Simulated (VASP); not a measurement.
Here is the system:

```cif
data_BTi3
_chemical_formula_sum 'B1 Ti3'
_space_group_name_H-M_alt 'P 1'
_space_group_IT_number 1
_cell_length_a 4.19124
_cell_length_b 4.19124
_cell_length_c 4.19124
_cell_angle_alpha 60.000
_cell_angle_beta 60.000
_cell_angle_gamma 60.000
loop_
_space_group_symop_operation_xyz
  'x, y, z'
loop_
_atom_site_label
_atom_site_type_symbol
_atom_site_fract_x
_atom_site_fract_y
_atom_site_fract_z
_atom_site_occupancy
B1 B 0.00000 0.00000 0.00000 1
Ti1 Ti 0.50000 0.50000 0.50000 1
Ti2 Ti 0.25000 0.25000 0.25000 1
Ti3 Ti 0.75000 0.75000 0.75000 1
```

The numbers are results of PBEsol GGA, VASP's PBE PAW potentials (set 64) (plane waves; VASP), not measurements. Settings: 600 eV cut-off, 8×8×8 Γ-centred mesh, first-order Methfessel-Paxton smearing of 0.10 eV, potentials B Ti_sv.

Each relaxation starts from this cell; other phases were not tried.

The cell is relaxed at 2 GPa. What happens?

The volume per atom goes from 13.02 to 12.85 Å³ (-1.3 %), and the conventional cubic cell (the cell above is the primitive one) becomes a = b = c = 5.9014 Å, α = β = γ = 90.00°, space group Fm-3m.

The cell is relaxed at 15 GPa. What happens?

The volume per atom goes from 13.02 to 11.91 Å³ (-8.5 %), and the conventional cubic cell becomes a = 5.7552 Å, b = 5.7552 Å, c = 5.7552 Å, α = 90.00°, β = 90.00°, γ = 90.00°, space group Fm-3m.

Failed runs are left out, and for metals the shear rows, which the mesh's noise covers.

The structure was generated: Ti3B was put into the D03 type (Fm-3m), which need not be its known phase. The electron count is odd and the run is not spin-polarised, which forces a metal.
